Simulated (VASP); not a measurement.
Consider the following.

```
Sn
1.0
    0.00000     3.27729     3.27729
    3.27729     0.00000     3.27729
    3.27729     3.27729     0.00000
Sn
2
Direct
  0.00000   0.00000   0.00000
  0.25000   0.25000   0.25000
```

Calculation: AM05 GGA, VASP's PBE PAW potentials (set 64) (plane waves; VASP). Numerical set-up: 520 eV cut-off, Gaussian smearing of 0.050 eV, potentials Sn_d.

Unless said otherwise, spin-orbit coupling is left out, though it shifts the bands of the heavy elements here.

Q: Predict the band gap (along the path) with the smallest direct gap where there is one.

A: 
```json
{
 "band gap (along the path)": "none (metal, semimetal or under 0.01 eV)"
}
```

The absolute energy has meaning only against runs of the same code, potentials and settings.

The compound is Sn in the diamond structure, grey tin, stable below 13 °C. It was relaxed first.
